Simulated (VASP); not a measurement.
# Ta3W (Fm-3m) in VASP: further runs

Runs on Ta3W. Level: PBEsol. Tasks: single point, relaxation of cell and atoms.

Program: VASP 6.6.1. These are calculated values, not measurements. Logs are shortened: lines on timing, memory, paths and dates and some standing lists are left out, and cuts for length are marked.

**1. The cell of the first run**

Symmetry: Fm-3m, No. 225, cubic system. The conventional cell has a = 6.454 Å, b = 6.454 Å, c = 6.454 Å, α = 90.00°, β = 90.00°, γ = 90.00°. W (site symmetry m-3m) has 14 Ta at 2.79 to 3.23 Å within 3.7 Å. Within 3.7 Å of Ta (site symmetry m-3m) lie 8 Ta at 2.79 Å and 6 W at 3.23 Å. Ta (site symmetry -43m) has 4 W at 2.79 Å and 10 Ta at 2.79 to 3.23 Å within 3.7 Å.

**2. Single point, PBEsol**

Contents of INCAR:

```
PREC = Accurate
ENCUT = 520
EDIFF = 1E-7
ISMEAR = 1
SIGMA = 0.05
LREAL = False
LASPH = True
NELM = 100
ALGO = Normal
ISIF = 2
LWAVE = False
LCHARG = True
GGA = PS
LELF = True
LVHAR = True
NBANDS = 32
```

Contents of KPOINTS:

```
regular mesh
0
Gamma
  7 7 7
```

Contents of POSCAR:

```
Ta3W
1.0
    0.0000000000      3.2269602063      3.2269602063
    3.2269602063      0.0000000000      3.2269602063
    3.2269602063      3.2269602063      0.0000000000
W Ta
1 3
Direct
    0.0000000000      0.0000000000      0.0000000000
    0.5000000000      0.5000000000      0.5000000000
    0.2500000000      0.2500000000      0.2500000000
    0.7500000000      0.7500000000      0.7500000000
```

Potentials or basis: VASP PAW PBE potentials, release 64 (W_sv, Ta_pv).

On the command line:

```
$ cat potpaw_PBE.64/W_sv/POTCAR potpaw_PBE.64/Ta_pv/POTCAR > POTCAR
$ mpirun -np 1 vasp_std > vasp.out
```

OUTCAR:

```text
PREC = Accurate
   ENCUT = 520
   EDIFF = 1E-7
   ISMEAR = 1
   LREAL = False
   LASPH = True
   NELM = 100
   ISIF = 2
   GGA = PS

 ion  position               nearest neighbor table
   1  0.000  0.000  0.000-   4 2.79   4 2.79   4 2.79   3 2.79   4 2.79   3 2.79   3 2.79   3 2.79
                             2 3.23   2 3.23   2 3.23   2 3.23   2 3.23   2 3.23
   2  0.500  0.500  0.500-   3 2.79   3 2.79   3 2.79   3 2.79   4 2.79   4 2.79   4 2.79   4 2.79
                             1 3.23   1 3.23   1 3.23   1 3.23   1 3.23   1 3.23
   3  0.250  0.250  0.250-   1 2.79   1 2.79   1 2.79   1 2.79   2 2.79   2 2.79   2 2.79   2 2.79
                             4 3.23   4 3.23   4 3.23   4 3.23   4 3.23   4 3.23
   4  0.750  0.750  0.750-   2 2.79   2 2.79   2 2.79   1 2.79   2 2.79   1 2.79   1 2.79   1 2.79
                             3 3.23   3 3.23   3 3.23   3 3.23   3 3.23   3 3.23

  LATTYP: Found a face centered cubic cell.
 ALAT       =     6.4539204126

  Lattice vectors:

 A1 = (   0.0000000000,   3.2269602063,   3.2269602063)
 A2 = (   3.2269602063,   0.0000000000,   3.2269602063)
 A3 = (   3.2269602063,   3.2269602063,   0.0000000000)

Analysis of symmetry for initial positions (statically):
=====================================================================
 Subroutine PRICEL returns:
 Original cell was already a primitive cell.

 Routine SETGRP: Setting up the symmetry group for a
 face centered cubic supercell.

 Subroutine GETGRP returns: Found 48 space group operations
 (whereof 48 operations were pure point group operations)
 out of a pool of 48 trial point group operations.

The static configuration has the point symmetry O_h .

Analysis of symmetry for dynamics (positions and initial velocities):
=====================================================================
 Subroutine PRICEL returns:
 Original cell was already a primitive cell.

 Routine SETGRP: Setting up the symmetry group for a
 face centered cubic supercell.

 Subroutine GETGRP returns: Found 48 space group operations
 (whereof 48 operations were pure point group operations)
 out of a pool of 48 trial point group operations.

The dynamic configuration has the point symmetry O_h .

 Subroutine INISYM returns: Found 48 space group operations
 (whereof 48 operations are pure point group operations),
 and found     1 'primitive' translations

----------------------------------------------------------------------------------------

                                     Primitive cell

  volume of cell :      67.2064

  direct lattice vectors                    reciprocal lattice vectors
     0.000000000  3.226960206  3.226960206    -0.154944582  0.154944582  0.154944582
     3.226960206  0.000000000  3.226960206     0.154944582 -0.154944582  0.154944582
     3.226960206  3.226960206  0.000000000     0.154944582  0.154944582 -0.154944582

  length of vectors
     4.563610889  4.563610889  4.563610889     0.268371888  0.268371888  0.268371888

  position of ions in fractional coordinates (direct lattice)
     0.000000000  0.000000000  0.000000000
     0.500000000  0.500000000  0.500000000
     0.250000000  0.250000000  0.250000000
     0.750000000  0.750000000  0.750000000

  ion indices of the primitive-cell ions
   primitive index   ion index
                 1           1
                 2           2
                 3           3
                 4           4

----------------------------------------------------------------------------------------

 KPOINTS: regular mesh

Automatic generation of k-mesh.
 Grid dimensions read from file:
 generate k-points for:    7    7    7

 Generating k-lattice:

  Cartesian coordinates                     Fractional coordinates (reciprocal lattice)
    -0.022134940  0.022134940  0.022134940     0.142857143  0.000000000  0.000000000
     0.022134940 -0.022134940  0.022134940     0.000000000  0.142857143  0.000000000
     0.022134940  0.022134940 -0.022134940     0.000000000  0.000000000  0.142857143

  Length of vectors
     0.038338841  0.038338841  0.038338841

  Shift w.r.t. Gamma in fractional coordinates (k-lattice)
     0.000000000  0.000000000  0.000000000

 Subroutine IBZKPT returns following result:
 ===========================================

 Found     20 irreducible k-points:

 Following reciprocal coordinates:
            Coordinates               Weight
  0.000000  0.000000  0.000000      1.000000
  0.142857  0.000000  0.000000      8.000000
  0.285714  0.000000  0.000000      8.000000
  0.428571  0.000000  0.000000      8.000000
  0.142857  0.142857  0.000000      6.000000
  0.285714  0.142857  0.000000     24.000000
[... 12 lines left out ...]
 -0.428571  0.428571  0.142857     24.000000
 -0.285714  0.428571  0.142857     24.000000
   k-points           NKPTS =     20   k-points in BZ     NKDIM =     20   number of bands    NBANDS=     32
   number of dos      NEDOS =    301   number of ions     NIONS =      4
   total plane-waves  NPLWV =  46656
   dimension x,y,z NGX =    36 NGY =   36 NGZ =   36
   dimension x,y,z NGXF=    72 NGYF=   72 NGZF=   72
   ions per type =               1   3
   NGX,Y,Z   is equivalent  to a cutoff of  13.11, 13.11, 13.11 a.u.
   NGXF,Y,Z  is equivalent  to a cutoff of  26.23, 26.23, 26.23 a.u.
 SYSTEM =  unknown system
   PREC   = accura    normal or accurate (medium, high low for compatibility)
   ISTART =      0    job   : 0-new  1-cont  2-samecut
   ICHARG =      2    charge: 1-file 2-atom 10-const
   ISPIN  =      1    spin polarized calculation?
   LNONCOLLINEAR =      F non collinear calculations
   LSORBIT =      F    spin-orbit coupling
   LASPH  =      T    aspherical Exc in radial PAW
   ENCUT  =  520.0 eV  38.22 Ry    6.18 a.u.   8.49  8.49  8.49*2*pi/ulx,y,z
   NELM   =    100;   NELMIN=  2; NELMDL= -5     # of ELM steps
   EDIFF  = 0.1E-06   stopping-criterion for ELM
   LREAL  =      F    real-space projection
   EDIFFG = 0.1E-05   stopping-criterion for IOM
   NSW    =      0    number of steps for IOM
   IBRION =     -1    ionic relax: 0-MD 1-quasi-New 2-CG
   NFREE  =      0    steps in history (QN), initial steepest desc. (CG)
   ISIF   =      2    stress and relaxation
   ISYM   =      2    0-nonsym 1-usesym 2-fastsym
   POTIM  = 0.5000    time-step for ionic-motion
   TEBEG  =    0.0;   TEEND  =   0.0 temperature during run
   PSTRESS=    0.0 pullay stress
   NELECT =      47.0000    total number of electrons
   NUPDOWN=      -1.0000    fix difference up-down
   EMIN   =  10.00;   EMAX   =-10.00  energy-range for DOS
   EFERMI =   0.00;   METHOD = LEGACY
   ISMEAR =     1;   SIGMA  =   0.05  broadening in eV -4-tet -1-fermi 0-gaus
   EFERMI_NEDOS =   21; number of points for ismear=-14 and -15
   IALGO  =     38    algorithm
   IMIX   =      4    mixing-type and parameters
     AMIX     =   0.40;   BMIX     =  1.00
     AMIX_MAG =   1.60;   BMIX_MAG =  1.00
  volume/ion in A,a.u.               =      16.80       113.38
  Fermi-wavevector in a.u.,A,eV,Ry     =   1.453128  2.746014 28.729800  2.111581
  Thomas-Fermi vector in A             =   2.570430
   LORBIT       =      0    0 simple, 1 ext, 2 COOP (PROOUT), +10 PAW based schemes
   GGA     = PS    functional components
   LHFCALC =     F    Hartree Fock is set to
   AEXX    =    0.0000 exact exchange contribution
   IVDW    =     0    specifies the selected vdW correction
   LEPSILON=     F    determine dielectric tensor
   LRPA    =     F    only Hartree local field effects (RPA)
 non-spin polarized calculation
 Methfessel and Paxton  Order N= 1 SIGMA  =   0.05
  energy-cutoff  :      520.00
  volume of cell :       67.21
 maximum number of plane-waves:      1837
 NGX is ok and might be reduce to    36
   NGX = 17   NGY = 17   NGZ = 17

 number of electron      46.9999996 magnetization

 Free energy of the ion-electron system (eV)
  ---------------------------------------------------
  ext. energy  EPLUGINS =         0.00000000
  ---------------------------------------------------
  free energy    TOTEN  =       -51.61395587 eV

  energy without entropy =      -51.61441082  energy(sigma->0) =      -51.61410752

 E-fermi :   6.7974     XC(G=0): -13.1740

 val. band max:        6.7656869745   @ k =  -0.4286   0.2857   0.1429
 cond. band min:       6.7979736648   @ k =   0.4286   0.2857   0.0000
 fundamental gap:      0.0322866903
 Fermi energy:         6.7974342424

 k-point     1 :       0.0000    0.0000    0.0000
  band No.  band energies     occupation
      1     -66.2678      2.00000
      2     -30.5349      2.00000
      3     -30.5349      2.00000
      4     -30.5349      2.00000
      5     -26.8946      2.00000
      6     -26.8946      2.00000
[... 24 lines left out ...]
     31      12.3093      0.00000
     32      13.7959      0.00000

 k-point     2 :       0.1429    0.0000    0.0000
  band No.  band energies     occupation
      1     -66.2678      2.00000
      2     -30.5367      2.00000
      3     -30.5367      2.00000
      4     -30.5353      2.00000
      5     -26.9491      2.00000
      6     -26.9330      2.00000
[... 24 lines left out ...]
     31      12.1359      0.00000
     32      12.1359      0.00000

 k-point     3 :       0.2857    0.0000    0.0000
  band No.  band energies     occupation
      1     -66.2679      2.00000
      2     -30.5408      2.00000
      3     -30.5408      2.00000
      4     -30.5354      2.00000
      5     -26.9914      2.00000
      6     -26.9914      2.00000
[... 24 lines left out ...]
     31      11.6832      0.00000
     32      11.6832      0.00000

 k-point     4 :       0.4286    0.0000    0.0000
  band No.  band energies     occupation
      1     -66.2679      2.00000
      2     -30.5440      2.00000
      3     -30.5440      2.00000
      4     -30.5342      2.00000
      5     -27.0269      2.00000
      6     -27.0269      2.00000
[... 514 lines left out ...]
     31      11.5008      0.00000
     32      11.6707      0.00000

 k-point    19 :      -0.4286    0.4286    0.1429
  band No.  band energies     occupation
      1     -66.2680      2.00000
      2     -30.5580      2.00000
      3     -30.5533      2.00000
      4     -30.5275      2.00000
      5     -27.1530      2.00000
      6     -27.0533      2.00000
[... 24 lines left out ...]
     31      11.7232      0.00000
     32      11.8928      0.00000

 k-point    20 :      -0.2857    0.4286    0.1429
  band No.  band energies     occupation
      1     -66.2680      2.00000
      2     -30.5564      2.00000
      3     -30.5447      2.00000
      4     -30.5365      2.00000
      5     -27.1674      2.00000
      6     -26.9919      2.00000
[... 24 lines left out ...]
     31      11.7180      0.00000
     32      12.0215      0.00000

------------------------ aborting loop because EDIFF is reached ----------------------------------------

  FORCE on cell =-STRESS in cart. coord.  units (eV):
  Direction    XX          YY          ZZ          XY          YZ          ZX
  --------------------------------------------------------------------------------------
  -------------------------------------------------------------------------------------
  Total        1.6527894      1.6527894      1.6527894     -0.0000000      0.0000000      0.0000000
  in kB       39.4019100     39.4019100     39.4019100     -0.0000000      0.0000000      0.0000000
  external PRESSURE =      39.4019100 kB  Pullay stress =       0.0000000 kB

 VOLUME and BASIS-vectors are now :
 -----------------------------------------------------------------------------
  energy-cutoff  :      520.00
  volume of cell :       67.21
      direct lattice vectors                 reciprocal lattice vectors
     0.000000000  3.226960206  3.226960206    -0.154944582  0.154944582  0.154944582
     3.226960206  0.000000000  3.226960206     0.154944582 -0.154944582  0.154944582
     3.226960206  3.226960206  0.000000000     0.154944582  0.154944582 -0.154944582

 POSITION                                       TOTAL-FORCE (eV/Angst)
 -----------------------------------------------------------------------------------
      0.00000      0.00000      0.00000        -0.000000      0.000000      0.000000
      3.22696      3.22696      3.22696        -0.000000     -0.000000      0.000000
      1.61348      1.61348      1.61348         0.000000      0.000000      0.000000
      4.84044      4.84044      4.84044        -0.000000     -0.000000     -0.000000
 -----------------------------------------------------------------------------------
    total drift:                                0.000000      0.000000      0.000000

  FREE ENERGIE OF THE ION-ELECTRON SYSTEM (eV)
  ---------------------------------------------------
  free  energy   TOTEN  =       -51.6139558675 eV

  energy  without entropy=      -51.6144108174  energy(sigma->0) =      -51.61410752
```

Wall time 25 s (1 thread of Intel Xeon Platinum 8559C (Emerald Rapids), shared host); peak memory 0.21 GiB.

What came out:

* Free energy: -51.6140 eV
* Pressure: 3.9 GPa

Levels at points of the mesh, in eV from the Fermi level:
| k point | band 19 | band 20 | band 21 | band 22 | band 23 | band 24 | band 25 | band 26 | band 27 | band 28 |
| --- | --- | --- | --- | --- | --- | --- | --- | --- | --- | --- |
| (0.00, 0.00, 0.00) | -1.54 | -1.35 | -1.35 | -1.35 | 0.50 | 0.50 | 0.50 | 3.69 | 3.69 | 4.96 |

Caveat: the PAW data sets were made with another functional, which shifts forces and pressure a little; spin-orbit coupling is left out, which moves the levels of the heavy elements.

**3. Single point, PBEsol**

This run uses another cell than the first one, of 17.06 Å³/atom, 1.015 times its volume.

Contents of INCAR:

```
SYSTEM = Ta3W
  PREC = Accurate
  ENCUT = 520
  EDIFF = 1E-6
  ISMEAR = 1
  SIGMA = 0.05
  LREAL = .FALSE.
  LASPH = .TRUE.
  NELM = 100
  ALGO = Normal
  ISIF = 2
  LWAVE = .FALSE.
  LCHARG = .TRUE.
  GGA = PS
  LELF = .TRUE.
  LVHAR = .TRUE.
  NBANDS = 32
```

Contents of KPOINTS:

```
Automatic mesh
0
G
  7 7 7
  0 0 0
```

Contents of POSCAR:

```
Ta3W
1.0
    0.0000000000      3.2432582616      3.2432582616
    3.2432582616      0.0000000000      3.2432582616
    3.2432582616      3.2432582616      0.0000000000
W Ta
1 3
Direct
    0.0000000000      0.0000000000      0.0000000000
    0.5000000000      0.5000000000      0.5000000000
    0.2500000000      0.2500000000      0.2500000000
    0.7500000000      0.7500000000      0.7500000000
```

Potentials or basis: VASP PAW PBE potentials, release 64 (W_sv, Ta_pv).

On the command line:

```
$ cat potpaw_PBE.64/W_sv/POTCAR potpaw_PBE.64/Ta_pv/POTCAR > POTCAR
$ mpirun -np 1 vasp_std > vasp.out
```

Wall time 24 s (1 thread of Intel Xeon Platinum 8559C (Emerald Rapids), shared host); peak memory 0.21 GiB.

Results (log left out):

- Free energy: -51.6274 eV
- Pressure: 0.2 GPa

Levels at points of the mesh, in eV from the Fermi level:
| k point | band 21 | band 22 | band 23 | band 24 | band 25 | band 26 |
| --- | --- | --- | --- | --- | --- | --- |
| (0.00, 0.00, 0.00) | -1.35 | -1.35 | 0.50 | 0.50 | 0.50 | 3.62 |

Caveat: the PAW data sets were made with another functional, which shifts forces and pressure a little; spin-orbit coupling is left out, which moves the levels of the heavy elements.

(Continued in part 2 of 2.)
